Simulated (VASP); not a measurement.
Input:

```xyz
2
Lattice="0.0000 2.9907 2.9907 2.9907 0.0000 2.9907 2.9907 2.9907 0.0000" Properties=species:S:1:pos:R:3 pbc="T T T"
Sn     0.0000     0.0000     0.0000
Se     1.4953     1.4953     1.4953
```

Method: PBEsol GGA, VASP's PBE PAW potentials (set 64) (plane waves; VASP). Run with 400 eV cut-off, 7×7×7 Γ-centred mesh, Gaussian smearing of 0.050 eV, potentials Sn_d Se.

Energy and stress use the plane-wave basis of the starting cell.

Q: The ions, cell shape and volume are relaxed. What does this cell relax into?

A: 
```xyz
2
Lattice="0.0000 3.3243 3.3243 3.3243 0.0000 3.3243 3.3243 3.3243 0.0000" Properties=species:S:1:pos:R:3 pbc="T T T"
Sn     6.6485     6.6485     6.6485
Se     1.6621     1.6621     1.6621
```
Space group F-43m (216), at a tolerance of 0.03 Å.

Q: How do energy and volume change from the first to the last step?

A: The energy (σ→0) changes by -463.7 meV/atom and the volume by +37.3 %, in 4 ionic steps.

The structure was generated: SnSe was put into the zinc blende type (F-43m), which need not be its known phase. This run relaxes it. Symmetry was kept, so distortions that lower it aren't found.
